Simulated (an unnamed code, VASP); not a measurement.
# Cross-check of CuF between VASP and the unnamed code, part 2 of 2

Wanted: the spread between two codes on one cell, functional and k mesh. The cell is generated by rule, not measured, and may not be a known phase. The cell is taken from a series of runs on this material, whose earlier steps may have relaxed, scaled, displaced or heated it; both programs get it as it stands.

VASP 6.6.1 and the unnamed code.

So far. Step 6 (unnamed code: single point, r2SCAN, pair 2): The run ends at a pressure of 6.93 GPa, with forces up to 0.38 eV/Å.

### 7. VASP: single point, r2SCAN, pair 2

Level of this step: r2SCAN, no spin polarisation; plane waves and PAW (Cu, F); invented cell (VASP).

The same cell, functional, mesh and smearing now go to VASP, with its own data sets.

File INCAR:

```
SYSTEM = CuF
PREC = Accurate
ENCUT = 660
EDIFF = 1E-06
NELM = 120
ISMEAR = 1
SIGMA = 0.15
LREAL = .FALSE.
ALGO = Normal
METAGGA = R2SCAN
LASPH = .TRUE.
NBANDS = 24
LORBIT = 11
LWAVE = .FALSE.
LCHARG = .FALSE.
ISIF = 2
GGA_COMPAT = .FALSE.
EFERMI = MIDGAP
LMIXTAU = .TRUE.
KPAR = 2
```

File POSCAR:

```
CuF
1.0
    2.7384665451      0.0000000000      0.0000000000
    0.0000000000      2.7384665451      0.0000000000
    0.0000000000      0.0000000000      5.4769330902
Cu F
2 2
Direct
    0.0000000000      0.0000000000      0.0000000000
    0.0000000000      0.0000000000      0.5000000000
    0.6161957053      0.3838042947      0.2500000000
    0.3838042947      0.6161957053      0.7500000000
```

File KPOINTS:

```
Automatic mesh
0
Gamma
14 14 8
0 0 0
```

The projector-augmented-wave data sets are Cu and F (PBE family, release 64).

The run is started by

```console
> mpirun -np 2 vasp_std
```

Numbers of over 12 decimals in the logs are rounded to 6 here.

Log:

```text
[banner, memory and clock lines left out]
running    2 mpi-ranks, on    1 nodes
[...]
[... a notice as in an earlier step ...]

 LDA part: xc-table for (None), standard interpolation
 POSCAR, INCAR and KPOINTS ok, starting setup
[...]
entering main loop
       N       E                     dE             d eps       ncg     rms          rms(c)
DAV:   1     0.358449344029E+03    0.35845E+03   -0.21583E+04 14488   0.293E+03
DAV:   2     0.586727104459E+01   -0.35258E+03   -0.33392E+03 13968   0.500E+02
DAV:   3    -0.400710418972E+02   -0.45938E+02   -0.44525E+02 17680   0.199E+02
DAV:   4    -0.412626535438E+02   -0.11916E+01   -0.11885E+01 16160   0.336E+01
[...]
DAV:  15    -0.317518425031E+02   -0.19838E-03   -0.51488E-04 18064   0.348E-01    0.112E-02
DAV:  16    -0.317518835841E+02   -0.41081E-04   -0.36746E-05 20200   0.871E-02    0.644E-03
DAV:  17    -0.317518834911E+02    0.93090E-07   -0.13545E-06 10800   0.267E-02
   1 F= -.31751883E+02 E0= -.31754613E+02  d E =0.818852E-02
```

Parts of OUTCAR (step 7):

```text
  Total        1.7837689      1.7837689      1.8159918      0.8516894     -0.0000000      0.0000000
  in kB       69.5819933     69.5819933     70.8389548     33.2230496     -0.0000000      0.0000000
  external PRESSURE =      70.0009805 kB  Pullay stress =       0.0000000 kB

 POSITION                                       TOTAL-FORCE (eV/Angst)
 -----------------------------------------------------------------------------------
      0.00000      0.00000      0.00000         0.000000      0.000000      0.000000
      0.00000      0.00000      2.73847         0.000000      0.000000      0.000000
      1.68743      1.05104      1.36923         0.221008     -0.221008     -0.000000
      1.05104      1.68743      4.10770        -0.221008      0.221008      0.000000
 -----------------------------------------------------------------------------------
    total drift:                                0.000000     -0.000000      0.000000

  FREE ENERGIE OF THE ION-ELECTRON SYSTEM (eV)
  ---------------------------------------------------
  free  energy   TOTEN  =       -31.7518834911 eV

  energy  without entropy=      -31.7600720069  energy(sigma->0) =      -31.75461300

[... 2 parts as in an earlier step ...]

[... 1 further part left out ...]
[key lines of the parts left out:]
E-fermi :   5.2156
```

The run ends at a pressure of 7.00 GPa, with forces up to 0.31 eV/Å.

### 8. Differences

What differs besides the data sets and the points named for the pairs above, as far as they apply: the data sets hold 52 valence electrons in the unnamed code (on its default PAW (the set named soft_2) files) and 36 in VASP. Total energies have different zeros and are not compared.

Compared:

```
              quantity  unnamed  VASP  difference
        pressure (GPa)    6.93   7.00       -0.07
gap on the k mesh (eV)   0.345  0.339      +0.005
```

Forces (eV/Å; atoms numbered as in POSCAR):

```
atom       unnamed x, y, z          VASP x, y, z
 Cu1   0.000, 0.000, 0.000   0.000, 0.000, 0.000
 Cu2   0.000, 0.000, 0.000   0.000, 0.000, 0.000
  F3  0.267, -0.267, 0.000  0.221, -0.221, 0.000
  F4  -0.267, 0.267, 0.000  -0.221, 0.221, 0.000
```

The forces differ by 27 meV/Å r.m.s., which is 20.8 % of the r.m.s. force of 0.128 eV/Å (both taken over all components). A gap on the mesh is an upper bound, since the band edges may lie between its points.

### 9. VASP: single point, r2SCAN, pair 3

A single point takes one fixed geometry, so differences don't come from the geometry; what else differs is listed under the comparison.

INCAR is that of step 7.

POSCAR: that of step 7 with these lines changed.

```diff
@@ -10,3 +10,3 @@
     0.0000000000      0.0000000000      0.5000000000
-    0.6161957053      0.3838042947      0.2500000000
-    0.3838042947      0.6161957053      0.7500000000
+    0.6549276070      0.3450723930      0.2500000000
+    0.3450723930      0.6549276070      0.7500000000
```

KPOINTS is that of step 7.

The run is started by

```console
> mpirun -np 2 vasp_std
```

Log:

```text
[... set-up lines as in an earlier step ...]
 entering main loop
       N       E                     dE             d eps       ncg     rms          rms(c)
DAV:   1     0.360302846854E+03    0.36030E+03   -0.21609E+04 14472   0.294E+03
DAV:   2     0.572335926398E+01   -0.35458E+03   -0.33543E+03 14072   0.501E+02
DAV:   3    -0.401684273049E+02   -0.45892E+02   -0.44487E+02 17568   0.199E+02
DAV:   4    -0.413616027416E+02   -0.11932E+01   -0.11931E+01 16328   0.337E+01
[...]
DAV:  16    -0.317762381691E+02   -0.34532E-05   -0.16031E-05 16176   0.416E-02    0.174E-03
DAV:  17    -0.317762399435E+02   -0.17744E-05   -0.29779E-06 12464   0.218E-02    0.175E-03
DAV:  18    -0.317762409152E+02   -0.97166E-06   -0.91590E-07  9952   0.124E-02
   1 F= -.31776241E+02 E0= -.31776690E+02  d E =0.134760E-02
```

Parts of OUTCAR (step 9):

```text
  Total        3.3123129      3.3123129      4.3814717      0.3730359      0.0000000      0.0000000
  in kB      129.2080644    129.2080644    170.9142517     14.5515370      0.0000000      0.0000000
  external PRESSURE =     143.1101268 kB  Pullay stress =       0.0000000 kB

 POSITION                                       TOTAL-FORCE (eV/Angst)
 -----------------------------------------------------------------------------------
      0.00000      0.00000      0.00000         0.000000      0.000000     -0.000000
      0.00000      0.00000      2.73847         0.000000      0.000000     -0.000000
      1.79350      0.94497      1.36923        -0.161329      0.161329     -0.000000
      0.94497      1.79350      4.10770         0.161329     -0.161329      0.000000
 -----------------------------------------------------------------------------------
    total drift:                                0.000000     -0.000000      0.000000

  FREE ENERGIE OF THE ION-ELECTRON SYSTEM (eV)
  ---------------------------------------------------
  free  energy   TOTEN  =       -31.7762409152 eV

  energy  without entropy=      -31.7775885158  energy(sigma->0) =      -31.77669012

[... 2 parts as in an earlier step ...]

[... 1 further part left out ...]
[key lines of the parts left out:]
E-fermi :   5.5203
```

The run ends at a pressure of 14.31 GPa, with forces up to 0.23 eV/Å.

### 10. The unnamed code: single point, r2SCAN, pair 3

The same cell, functional, mesh and smearing now go to the unnamed code, which takes its cutoff from its data sets.

The cell is taken from a series of runs on this material, whose earlier steps may have relaxed, scaled, displaced or heated it; both programs get it as it stands.

File input.yaml:

```yaml
crystal:
  lattice:
    - [2.7384665451, 0.0, 0.0]
    - [0.0, 2.7384665451, 0.0]
    - [0.0, 0.0, 5.4769330902]
  atoms:
    - { symbol: Cu, position: [0.0, 0.0, 0.0] }
    - { symbol: Cu, position: [0.0, 0.0, 0.5] }
    - { symbol: F, position: [0.654927607, 0.345072393, 0.25] }
    - { symbol: F, position: [0.345072393, 0.654927607, 0.75] }
kpoints:
  mp_grid: { grid: [14, 14, 8] }
hamiltonian:
  xc: r2scan
scf:
  occupations: { method: methfessel_paxton, width: 0.15 }
output:
  forces: true
  stress: true
  eigenvalues: true
```

The run is started by

```console
> dft run input.yaml --threads 4 --pin off --max-ram 7168MiB --backend cpu --events-out ev --progress --plain --runs-dir out
```

Log:

```text
[...]
Crystal: 4 atoms, lattice volume = 41.073 Å³
Basis set: ecut = 500 eV, 983 PW (Γ), exchange–correlation on 80×80×160 points (64 copies of the dense FFT grid, shifted against one another)
Bands: 32, of which v1, the nominal top of the filled ones, is band 26 counted from 1 (25 counted from 0)
Symmetry: 8 space group operations
[...]
k-points: 285 of 1568
[...]
k-point 0: bands = [... 22 lower, 10.7673, 10.7990, 10.8426, 11.1857, 12.5959, 16.1359, 17.3329, 25.0113, ... 1 higher]
  k-point 1: bands = [... 22 lower, 10.7707, 10.7814, 10.8388, 11.1088, 12.6433, 15.6587, 17.9126, 25.0961, ... 1 higher]
  k-point 2: bands = [... 22 lower, 10.7326, 10.7799, 10.8227, 10.9052, 12.8054, 14.9260, 18.9471, 24.4204, ... 1 higher]
  k-point 284: bands = [... 22 lower, 11.1765, 11.1765, 11.6415, 11.6415, 17.6738, 17.6738, 19.7174, 19.7174, ... 1 higher]
[key lines of the parts left out:]
SCF converged after 7 iterations
Free energy (F): -14880.096146 eV
Fermi energy:    12.282396 eV
P = ⅓ Tr σ = 13.7368 GPa (137.368 kbar)
```

It took 8.8 s on 4 threads of Arm Neoverse V1, shared host.

The run ends at a pressure of 13.74 GPa, with forces up to 0.10 eV/Å.

### 11. Differences

What differs besides the data sets and the points named for the pairs above, as far as they apply: the data sets hold 52 valence electrons in the unnamed code (on its default PAW (the set named soft_2) files) and 36 in VASP. Total energies have different zeros and are not compared.

The two programs side by side:

```
              quantity  unnamed  VASP  difference
        pressure (GPa)   13.74  14.31       -0.57
gap on the k mesh (eV)   0.624  0.615      +0.009
```

Forces (eV/Å; atoms numbered as in POSCAR):

```
atom       unnamed x, y, z          VASP x, y, z
 Cu1   0.000, 0.000, 0.000   0.000, 0.000, 0.000
 Cu2   0.000, 0.000, 0.000   0.000, 0.000, 0.000
  F3  -0.071, 0.071, 0.000  -0.161, 0.161, 0.000
  F4  0.071, -0.071, 0.000  0.161, -0.161, 0.000
```

The forces differ by 52 meV/Å r.m.s., which is 56.2 % of the r.m.s. force of 0.093 eV/Å (both taken over all components). A gap on the mesh is an upper bound, since the band edges may lie between its points.

### 12. Results

| Item | Value |
| --- | --- |
| r.m.s. force difference (single point, r2SCAN, pair 1) | 16 meV/Å |
| r.m.s. force difference (single point, r2SCAN, pair 2) | 27 meV/Å |
| r.m.s. force difference (single point, r2SCAN, pair 3) | 52 meV/Å |
| difference in pressure (single point, r2SCAN, pair 3) | -0.57 GPa |

The r.m.s. force difference is 52 meV/Å (single point, r2SCAN, pair 3), beyond the 12 meV/Å picked in this series as the mark of a large difference. The data sets hold unlike numbers of valence electrons (52 in the unnamed code and 36 in VASP), so part of the differences may come from the potentials. Single point, r2SCAN, pair 1, VASP with the data sets Cu_sv_GW and F and a cutoff of 770 eV: r.m.s. force difference goes from 16 to 0.29 meV/Å; the difference in pressure goes from 0.026 to 1.8 GPa. What causes the difference of the single point, r2SCAN, pair 2 pair stays open here. What causes the difference of the single point, r2SCAN, pair 3 pair stays open here. How closely two codes agree says nothing of how well the functional describes the real material.

[Lines on the potential files, build, host, timing and source positions are cut from VASP's logs without a mark.]

[Logs are printed without paths, hosts, clocks, repeated set-up lines and the standing remarks that a program may print on its own settings, such as how far it seeks lower states.]

[Hosts, paths, dates, database ids (printed as entryN), source tags and the programs' standing remarks are cut or masked in the printed files.]

[VASP runs that did not converge can be left out without a line of their own.]
